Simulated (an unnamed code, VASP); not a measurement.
# Cross-check of TiO2 between VASP and the unnamed code, part 2 of 3

One calculation is typed for both programs; each brings its own data sets. How far apart do they land? The cell is taken from a series of runs on this material, whose earlier steps may have relaxed, scaled, displaced or heated it; both programs get it as it stands.

VASP 6.6.1 and the unnamed code.

So far: Starting point; the unnamed code: zone-centre phonons, PBE, pair 1.

**3. VASP: zone-centre phonons, PBE, pair 1**

Level of this step: PBE, no spin polarisation; plane waves and PAW (Ti_sv, O) (VASP).

The same cell, functional and mesh now go to VASP, with its own data sets.

Lines of VASP's logs that name or quote its potential files are left out.

INCAR reads:

```
SYSTEM = TiO2
PREC = Accurate
ENCUT = 600
EDIFF = 1E-08
NELM = 120
ISMEAR = 0
SIGMA = 0.01
LREAL = .FALSE.
ALGO = Normal
GGA = PE
NBANDS = 18
LASPH = .TRUE.
LORBIT = 11
LWAVE = .FALSE.
LCHARG = .FALSE.
ISIF = 2
IBRION = 8
GGA_COMPAT = .FALSE.
EFERMI = MIDGAP
NELMDL = -8
KPAR = 2
```

POSCAR reads:

```
TiO2
1.0
    2.8995945746      0.0000000000      0.0000000000
   -1.4497972873      2.5111225623      0.0000000000
    0.0000000000      0.0000000000     28.3080000000
Ti O
1 2
Direct
    0.0000000000      0.0000000000      0.3532570298
    0.3333333333      0.6666666667      0.3886704776
    0.6666666667      0.3333333333      0.3178435820
```

KPOINTS reads:

```
Automatic mesh
0
Gamma
9 9 1
0 0 0
```

The projector-augmented-wave data sets are Ti_sv and O (PBE family, release 64).

Command:

```bash
> mpirun -np 2 vasp_std
```

Numbers of over 12 decimals in the logs are rounded to 6 here.

Output:

```text
[banner, memory and clock lines left out]
running    2 mpi-ranks, on    1 nodes
 distrk:  each k-point on    1 cores,    2 groups
 distr:  one band on    1 cores,    1 groups

 POSCAR found type information on POSCAR TiO
 POSCAR found :  2 types and       3 ions
 LDA part: xc-table for (Slater+PW92), standard interpolation
 POSCAR, INCAR and KPOINTS ok, starting setup
 FFT: planning ... GRIDC
 FFT: planning ... GRID_SOFT
 FFT: planning ... GRID
 WAVECAR not read
 entering main loop
       N       E                     dE             d eps       ncg     rms          rms(c)
DAV:   1     0.244583547835E+03    0.24458E+03   -0.12465E+04   528   0.119E+03
DAV:   2     0.452677603956E+01   -0.24006E+03   -0.23129E+03   574   0.303E+02
DAV:   3    -0.328412325816E+02   -0.37368E+02   -0.37240E+02   660   0.126E+02
DAV:   4    -0.342275199425E+02   -0.13863E+01   -0.13841E+01   626   0.236E+01
DAV:   5    -0.343022197169E+02   -0.74700E-01   -0.74694E-01   666   0.403E+00
DAV:   6    -0.343029623740E+02   -0.74266E-03   -0.74261E-03   622   0.487E-01
DAV:   7    -0.343029901161E+02   -0.27742E-04   -0.27742E-04   666   0.739E-02
DAV:   8    -0.343029902987E+02   -0.18258E-06   -0.18271E-06   616   0.751E-03    0.229E+01
DAV:   9    -0.271693508181E+02    0.71336E+01   -0.48020E+01   562   0.816E+01    0.969E+00
DAV:  10    -0.266504121135E+02    0.51894E+00   -0.12846E+01   540   0.349E+01    0.773E+00
DAV:  11    -0.266945903474E+02   -0.44178E-01   -0.40822E+00   476   0.255E+01    0.556E+00
DAV:  12    -0.264077365178E+02    0.28685E+00   -0.12057E+00   464   0.119E+01    0.125E+00
DAV:  13    -0.264091298598E+02   -0.13933E-02   -0.31715E-02   528   0.160E+00    0.118E+00
DAV:  14    -0.264049812391E+02    0.41486E-02   -0.59022E-02   558   0.216E+00    0.724E-01
[...]
DAV:  26    -0.263979136340E+02   -0.61324E-05   -0.27379E-07   640   0.439E-03    0.167E-03
DAV:  27    -0.263979174781E+02   -0.38441E-05   -0.12180E-07   554   0.261E-03    0.694E-04
DAV:  28    -0.263979180361E+02   -0.55797E-06   -0.75715E-09   458   0.858E-04    0.430E-04
DAV:  29    -0.263979186210E+02   -0.58488E-06   -0.17180E-08   382   0.913E-04    0.204E-04
DAV:  30    -0.263979186787E+02   -0.57748E-07   -0.11519E-09   384   0.344E-04    0.103E-04
DAV:  31    -0.263979186999E+02   -0.21146E-07   -0.45093E-10   320   0.192E-04    0.379E-05
DAV:  32    -0.263979187126E+02   -0.12761E-07    0.63974E-11   328   0.101E-04    0.124E-05
DAV:  33    -0.263979187174E+02   -0.47689E-08    0.19594E-10   300   0.396E-05
   1 F= -.26397919E+02 E0= -.26397919E+02  d E =0.000000E+00
 Linear response reoptimize wavefunctions to high precision
DAV:   1    -0.263979187223E+02   -0.49545E-08    0.18070E-10   348   0.310E-05
DAV:   2    -0.263979187223E+02    0.18190E-11    0.21149E-10   296   0.104E-05
 Linear response DOF=           4
 Linear response progress:
  Degree of freedom:   1/  4
       N       E                     dE             d eps       ncg     rms          rms(c)
RMM:   1    -0.704775203409E+00   -0.70478E+00    0.78464E+00   914   0.126E+02
RMM:   2    -0.674195931662E+00    0.30579E-01   -0.15626E-01  1527   0.381E+00    0.284E-01
RMM:   3    -0.672465390771E+00    0.17305E-02   -0.27541E-02  1814   0.102E+00    0.151E-01
RMM:   4    -0.671696268480E+00    0.76912E-03   -0.15033E-02  1907   0.515E-01    0.245E-02
RMM:   5    -0.672584423896E+00   -0.88816E-03   -0.28365E-03  2133   0.212E-01    0.225E-02
RMM:   6    -0.673567307989E+00   -0.98288E-03   -0.36692E-04  1963   0.868E-02    0.892E-03
RMM:   7    -0.673915600623E+00   -0.34829E-03   -0.12057E-04  2085   0.463E-02    0.483E-03
RMM:   8    -0.673822397410E+00    0.93203E-04   -0.52546E-05  2161   0.235E-02    0.140E-03
RMM:   9    -0.673727875257E+00    0.94522E-04   -0.24811E-05  2138   0.141E-02    0.228E-03
RMM:  10    -0.673808092927E+00   -0.80218E-04   -0.14085E-05  2038   0.870E-03    0.213E-04
RMM:  11    -0.673818810908E+00   -0.10718E-04   -0.11193E-05  2263   0.540E-03    0.180E-04
RMM:  12    -0.673823369840E+00   -0.45589E-05   -0.71351E-06  2272   0.349E-03    0.268E-04
RMM:  13    -0.673826484228E+00   -0.31144E-05   -0.53195E-06  2264   0.234E-03    0.319E-04
RMM:  14    -0.673819301117E+00    0.71831E-05   -0.36590E-06  2124   0.179E-03    0.834E-05
[...]
RMM:  25    -0.673817004465E+00   -0.25293E-07   -0.27023E-07  2058   0.172E-04    0.239E-05
RMM:  26    -0.673816997910E+00    0.65550E-08   -0.22408E-07  2104   0.157E-04    0.120E-05
RMM:  27    -0.673816953768E+00    0.44142E-07   -0.20041E-07  2073   0.130E-04    0.857E-06
RMM:  28    -0.673816906974E+00    0.46794E-07   -0.16941E-07  2070   0.113E-04    0.457E-06
RMM:  29    -0.673816912325E+00   -0.53513E-08   -0.14806E-07  2068   0.959E-05    0.372E-06
RMM:  30    -0.673816918976E+00   -0.66510E-08   -0.12715E-07  2011   0.833E-05    0.325E-06
RMM:  31    -0.673816926815E+00   -0.78381E-08   -0.11360E-07  2167   0.763E-05    0.313E-06
RMM:  32    -0.673816933908E+00   -0.70938E-08   -0.95870E-08  2024   0.645E-05    0.355E-06
 first order change of Fermi-energy   0.11780E-02
 force on displaced ion       1 direction 1 :  -3.616   0.000   0.000
 Linear response progress:
  Degree of freedom:   2/  4
       N       E                     dE             d eps       ncg     rms          rms(c)
RMM:   1    -0.104386583972E+01   -0.10439E+01    0.12871E+00   437   0.125E+02
RMM:   2    -0.100617794549E+01    0.37688E-01   -0.16103E-01   731   0.358E+00    0.318E-01
RMM:   3    -0.100145905238E+01    0.47189E-02   -0.29200E-02   814   0.100E+00    0.181E-01
RMM:   4    -0.100028959272E+01    0.11695E-02   -0.21296E-02   822   0.679E-01    0.696E-02
RMM:   5    -0.100122362011E+01   -0.93403E-03   -0.39497E-03   895   0.275E-01    0.384E-02
RMM:   6    -0.100223711195E+01   -0.10135E-02   -0.43473E-04   895   0.102E-01    0.215E-02
RMM:   7    -0.100347252755E+01   -0.12354E-02   -0.97596E-05   823   0.633E-02    0.139E-02
RMM:   8    -0.100308925939E+01    0.38327E-03   -0.51573E-05   858   0.393E-02    0.286E-03
RMM:   9    -0.100309616769E+01   -0.69083E-05   -0.24104E-05   860   0.237E-02    0.211E-03
RMM:  10    -0.100309441925E+01    0.17484E-05   -0.52721E-06   907   0.143E-02    0.142E-03
RMM:  11    -0.100310913009E+01   -0.14711E-04   -0.95781E-06   992   0.771E-03    0.742E-04
RMM:  12    -0.100311728459E+01   -0.81545E-05   -0.13890E-05   931   0.534E-03    0.354E-04
RMM:  13    -0.100311882864E+01   -0.15440E-05   -0.11445E-05   954   0.388E-03    0.233E-04
RMM:  14    -0.100312529902E+01   -0.64704E-05   -0.80952E-06   959   0.269E-03    0.173E-04
RMM:  15    -0.100312236667E+01    0.29324E-05   -0.42984E-06   995   0.182E-03    0.795E-05
RMM:  16    -0.100312352679E+01   -0.11601E-05   -0.42607E-06   960   0.136E-03    0.525E-05
RMM:  17    -0.100312246346E+01    0.10633E-05   -0.18947E-06  1015   0.947E-04    0.278E-05
RMM:  18    -0.100312245004E+01    0.13421E-07   -0.15253E-06   963   0.723E-04    0.189E-05
RMM:  19    -0.100312290763E+01   -0.45759E-06   -0.43731E-07   985   0.547E-04    0.145E-05
RMM:  20    -0.100312295066E+01   -0.43026E-07    0.55033E-08   993   0.421E-04    0.108E-05
RMM:  21    -0.100312297720E+01   -0.26537E-07    0.71636E-08  1074   0.324E-04    0.138E-05
RMM:  22    -0.100312297776E+01   -0.56784E-09    0.52760E-08  1046   0.255E-04    0.196E-05
 first order change of Fermi-energy  -0.44266E-03
 force on displaced ion       1 direction 3 :   0.000  -0.000 -30.570
 Linear response progress:
  Degree of freedom:   3/  4
       N       E                     dE             d eps       ncg     rms          rms(c)
RMM:   1    -0.371370535773E+00   -0.37137E+00    0.14246E-01  3417   0.406E+00
RMM:   2    -0.355453662864E+00    0.15917E-01   -0.16679E-02  2806   0.105E+00    0.190E-01
RMM:   3    -0.357624159548E+00   -0.21705E-02   -0.45010E-03  3262   0.356E-01    0.104E-01
RMM:   4    -0.359658309079E+00   -0.20341E-02   -0.12034E-03  3239   0.210E-01    0.265E-02
RMM:   5    -0.359995283877E+00   -0.33697E-03   -0.46464E-04  3714   0.972E-02    0.665E-03
RMM:   6    -0.359989476343E+00    0.58075E-05   -0.95683E-05  3658   0.437E-02    0.463E-03
RMM:   7    -0.359953089443E+00    0.36387E-04   -0.21951E-05  3631   0.234E-02    0.198E-03
RMM:   8    -0.359961137392E+00   -0.80479E-05   -0.14478E-05  3701   0.128E-02    0.906E-04
RMM:   9    -0.359968560016E+00   -0.74226E-05    0.40726E-06  3743   0.685E-03    0.445E-04
RMM:  10    -0.359971478945E+00   -0.29189E-05   -0.25737E-06  3705   0.386E-03    0.183E-04
RMM:  11    -0.359970319066E+00    0.11599E-05   -0.71033E-07  3735   0.224E-03    0.604E-05
RMM:  12    -0.359970163310E+00    0.15576E-06   -0.73343E-07  3807   0.134E-03    0.594E-05
RMM:  13    -0.359970168620E+00   -0.53095E-08   -0.45395E-07  3809   0.762E-04    0.159E-05
RMM:  14    -0.359970072858E+00    0.95762E-07   -0.40935E-07  3824   0.455E-04    0.155E-05
RMM:  15    -0.359969981514E+00    0.91344E-07   -0.11475E-07  3737   0.269E-04    0.179E-05
RMM:  16    -0.359969926552E+00    0.54962E-07   -0.11443E-07  3634   0.171E-04    0.121E-05
RMM:  17    -0.359969920415E+00    0.61371E-08   -0.10167E-07  3651   0.103E-04    0.692E-06
RMM:  18    -0.359969917632E+00    0.27834E-08   -0.15081E-08  3736   0.664E-05    0.265E-06
 first order change of Fermi-energy  -0.41089E+00
 force on displaced ion       2 direction 1 :  -8.225   0.005   0.001
 Linear response progress:
  Degree of freedom:   4/  4
       N       E                     dE             d eps       ncg     rms          rms(c)
RMM:   1    -0.422263388607E+00   -0.42226E+00    0.14064E-01   951   0.397E+00
RMM:   2    -0.404730561855E+00    0.17533E-01   -0.15883E-02   838   0.956E-01    0.306E-01
RMM:   3    -0.405818312900E+00   -0.10878E-02   -0.28638E-03   867   0.315E-01    0.168E-01
RMM:   4    -0.407039859127E+00   -0.12215E-02   -0.16163E-03   834   0.251E-01    0.702E-02
RMM:   5    -0.407172933847E+00   -0.13307E-03   -0.48841E-04   932   0.133E-01    0.280E-02
RMM:   6    -0.406956659542E+00    0.21627E-03   -0.16042E-04   950   0.746E-02    0.110E-02
RMM:   7    -0.406912099059E+00    0.44560E-04   -0.62649E-05   974   0.392E-02    0.111E-02
RMM:   8    -0.406799805009E+00    0.11229E-03   -0.13850E-05   904   0.270E-02    0.426E-03
RMM:   9    -0.406824050877E+00   -0.24246E-04   -0.86361E-06   976   0.138E-02    0.122E-03
RMM:  10    -0.406783202340E+00    0.40849E-04   -0.52370E-06   918   0.102E-02    0.189E-03
RMM:  11    -0.406781537360E+00    0.16650E-05   -0.17197E-06   981   0.582E-03    0.572E-04
RMM:  12    -0.406767470081E+00    0.14067E-04   -0.26190E-06   972   0.347E-03    0.281E-04
RMM:  13    -0.406764835906E+00    0.26342E-05   -0.17094E-06  1039   0.214E-03    0.244E-04
RMM:  14    -0.406764091994E+00    0.74391E-06    0.73744E-08   989   0.128E-03    0.204E-04
RMM:  15    -0.406762801300E+00    0.12907E-05   -0.43707E-08   993   0.855E-04    0.501E-05
RMM:  16    -0.406761768118E+00    0.10332E-05   -0.23909E-07  1020   0.468E-04    0.330E-05
RMM:  17    -0.406761586178E+00    0.18194E-06    0.11677E-07  1022   0.266E-04    0.302E-05
RMM:  18    -0.406761364097E+00    0.22208E-06   -0.23021E-07   956   0.186E-04    0.872E-06
RMM:  19    -0.406761298532E+00    0.65565E-07   -0.24748E-08   959   0.128E-04    0.741E-06
RMM:  20    -0.406761232836E+00    0.65696E-07    0.77083E-08  1012   0.826E-05    0.277E-06
RMM:  21    -0.406761201673E+00    0.31163E-07    0.87573E-10   955   0.616E-05    0.160E-06
RMM:  22    -0.406761199862E+00    0.18107E-08   -0.70518E-08  1018   0.412E-05    0.213E-06
 first order change of Fermi-energy  -0.17565E+01
 force on displaced ion       2 direction 3 :  -0.000   0.000 -18.371
 Linear response finished
```

From OUTCAR (step 3):

```text
ion  position               nearest neighbor table
   1  0.000  0.000  0.353-   3 1.95   2 1.95   3 1.95   2 1.95   3 1.95   2 1.95
   2  0.333  0.667  0.389-   1 1.95   1 1.95   1 1.95
   3  0.667  0.333  0.318-   1 1.95   1 1.95   1 1.95

  LATTYP: Found a hexagonal cell.
 ALAT       =     2.8995945746
 C/A-ratio  =     9.7627441602

 Subroutine GETGRP returns: Found 12 space group operations
 (whereof  6 operations were pure point group operations)

The static configuration has the point symmetry C_3v.
 The point group associated with its full space group is D_3d.

 Found     12 irreducible k-points:

   k-points           NKPTS =     12   k-points in BZ     NKDIM =     12   number of bands    NBANDS=     18

   dimension x,y,z NGX =    24 NGY =   24 NGZ =  240
   dimension x,y,z NGXF=    48 NGYF=   48 NGZF=  480

   ENCUT  =  600.0 eV  44.10 Ry    6.64 a.u.   5.79  5.79 56.54*2*pi/ulx,y,z

   NELECT =      24.0000    total number of electrons

 k-points in reciprocal lattice and weights: Automatic mesh
   0.00000000  0.00000000  0.00000000       0.012
   0.11111111  0.00000000  0.00000000       0.074
   0.22222222 -0.00000000  0.00000000       0.074
   0.33333333 -0.00000000  0.00000000       0.074
   0.44444444 -0.00000000  0.00000000       0.074
   0.11111111  0.11111111  0.00000000       0.074
   0.22222222  0.11111111  0.00000000       0.148
   0.33333333  0.11111111  0.00000000       0.148
   0.44444444  0.11111111  0.00000000       0.074
   0.22222222  0.22222222  0.00000000       0.074
   0.33333333  0.22222222  0.00000000       0.148
   0.33333333  0.33333333  0.00000000       0.025

 average (electrostatic) potential at core
       1 -86.7906       2 -80.1920       3 -80.1920

  Total        3.2527919      3.2527919      0.0351181      0.0000000      0.0000000      0.0000000
  in kB       25.2843901     25.2843901      0.2729778      0.0000000      0.0000000      0.0000000
  external PRESSURE =      16.9472527 kB  Pullay stress =       0.0000000 kB

  energy-cutoff  :      600.00
  volume of cell :      206.12
      direct lattice vectors                 reciprocal lattice vectors
     2.899594575  0.000000000  0.000000000     0.344875800  0.199114136  0.000000000
    -1.449797287  2.511122562  0.000000000     0.000000000  0.398228272  0.000000000
     0.000000000  0.000000000 28.308000000     0.000000000  0.000000000  0.035325703

 POSITION                                       TOTAL-FORCE (eV/Angst)
 -----------------------------------------------------------------------------------
      0.00000      0.00000     10.00000         0.000000     -0.000000     -0.000000
     -0.00000      1.67408     11.00248         0.000000      0.000000      0.060666
      1.44980      0.83704      8.99752        -0.000000     -0.000000     -0.060666
 -----------------------------------------------------------------------------------
    total drift:                                0.000000      0.000000      0.000021

 Eigenvectors and eigenvalues of the dynamical matrix
 ----------------------------------------------------

   1 f  =   19.726252 THz   123.943699 2PiTHz  657.996950 cm-1    81.581188 meV
             X         Y         Z           dx          dy          dz
      0.000000  0.000000 10.000000     0.000000   -0.000000   -0.633256
     -0.000000  1.674082 11.002484     0.000000   -0.000000    0.547260
      1.449797  0.837041  8.997516    -0.000000    0.000000    0.547260

   2 f  =   18.115203 THz   113.821176 2PiTHz  604.258122 cm-1    74.918425 meV
             X         Y         Z           dx          dy          dz
      0.000000  0.000000 10.000000     0.000000    0.000000    0.000000
     -0.000000  1.674082 11.002484     0.000000   -0.000000    0.707107
      1.449797  0.837041  8.997516    -0.000000   -0.000000   -0.707107

   3 f  =   14.966176 THz    94.035255 2PiTHz  499.217885 cm-1    61.895101 meV
             X         Y         Z           dx          dy          dz
      0.000000  0.000000 10.000000     0.000000    0.000000    0.000000
     -0.000000  1.674082 11.002484     0.000015    0.707107    0.000000
      1.449797  0.837041  8.997516    -0.000015   -0.707107    0.000000

   4 f  =   14.966176 THz    94.035255 2PiTHz  499.217885 cm-1    61.895101 meV
             X         Y         Z           dx          dy          dz
      0.000000  0.000000 10.000000    -0.000000   -0.000000    0.000000
     -0.000000  1.674082 11.002484     0.707107   -0.000015   -0.000000
      1.449797  0.837041  8.997516    -0.707107    0.000015    0.000000

   5 f  =    6.762901 THz    42.492558 2PiTHz  225.586081 cm-1    27.969097 meV
             X         Y         Z           dx          dy          dz
      0.000000  0.000000 10.000000    -0.000000    0.635280    0.000000
     -0.000000  1.674082 11.002484     0.000000   -0.546086    0.000000
      1.449797  0.837041  8.997516     0.000000   -0.546086    0.000000

   6 f  =    6.762901 THz    42.492558 2PiTHz  225.586081 cm-1    27.969097 meV
             X         Y         Z           dx          dy          dz
      0.000000  0.000000 10.000000     0.635280    0.000000    0.000000
     -0.000000  1.674082 11.002484    -0.546086   -0.000000   -0.000000
      1.449797  0.837041  8.997516    -0.546086   -0.000000    0.000000

   7 f/i=    0.008290 THz     0.052089 2PiTHz    0.276532 cm-1     0.034286 meV
             X         Y         Z           dx          dy          dz
      0.000000  0.000000 10.000000     0.000000    0.000000   -0.773943
     -0.000000  1.674082 11.002484     0.000000    0.000000   -0.447779
      1.449797  0.837041  8.997516     0.000000    0.000000   -0.447779

   8 f/i=    0.020546 THz     0.129097 2PiTHz    0.685353 cm-1     0.084973 meV
             X         Y         Z           dx          dy          dz
      0.000000  0.000000 10.000000    -0.686050    0.354621    0.000000
     -0.000000  1.674082 11.002484    -0.399052    0.206271    0.000000
      1.449797  0.837041  8.997516    -0.399052    0.206271    0.000000

   9 f/i=    0.020546 THz     0.129097 2PiTHz    0.685353 cm-1     0.084973 meV
             X         Y         Z           dx          dy          dz
      0.000000  0.000000 10.000000    -0.354621   -0.686050   -0.000000
     -0.000000  1.674082 11.002484    -0.206271   -0.399052   -0.000000
      1.449797  0.837041  8.997516    -0.206271   -0.399052   -0.000000

 ELASTIC MODULI CONTR FROM IONIC RELAXATION (kBar)
 Direction    XX          YY          ZZ          XY          YZ          ZX
 --------------------------------------------------------------------------------
 XX        -137.7825   -116.3056   -206.0038     -0.0000     46.5687      0.0000
 YY        -116.3056   -137.7825   -206.0038      0.0000    -46.5687     -0.0000
 ZZ        -206.0038   -206.0038   -334.0382      0.0000      0.0000     -0.0000
 XY          -0.0000      0.0000      0.0000    -10.7384      0.0000     52.7017
 YZ          46.5687    -46.5687      0.0000      0.0000   -201.9514     -0.0000
 ZX           0.0000     -0.0000     -0.0000     52.7017     -0.0000   -258.6474
 --------------------------------------------------------------------------------
```

**4. Differences**

Known differences besides the potentials themselves: fixed occupations in the unnamed code, narrow Gaussian smearing in VASP; the unnamed code cuts the interaction across the vacuum, VASP repeats the sheet without a dipole correction; the cutoff is 420 eV in the unnamed code and 600 eV in VASP. Total energies have different zeros and are not compared.

The two programs side by side:

| quantity | unnamed code | VASP | difference |
| --- | --- | --- | --- |
| optical mode 1 to 2 (cm⁻¹) | 214.8 | 225.6 | -4.77 % |
| optical mode 3 to 4 (cm⁻¹) | 497.1 | 499.2 | -0.41 % |
| optical mode 5 (cm⁻¹) | 604.9 | 604.3 | +0.11 % |
| optical mode 6 (cm⁻¹) | 660.0 | 658.0 | +0.30 % |

Modes are paired by rising frequency, not by their patterns, so a pair may set unlike modes beside each other; they are those without the splitting of longitudinal modes. Where the cell holds vacuum, a pressure given here is an average over it and none of the material.

(Part 2 of 3 ends here.)

[Lines on the potential files, build, host, timing and source positions are cut from VASP's logs without a mark.]

[Logs are printed without paths, hosts, clocks, repeated set-up lines and the standing remarks that a program may print on its own settings, such as how far it seeks lower states.]

[Hosts, paths, dates, database ids (printed as entryN), source tags and the programs' standing remarks are cut or masked in the printed files.]

[VASP runs that did not converge can be left out without a line of their own.]
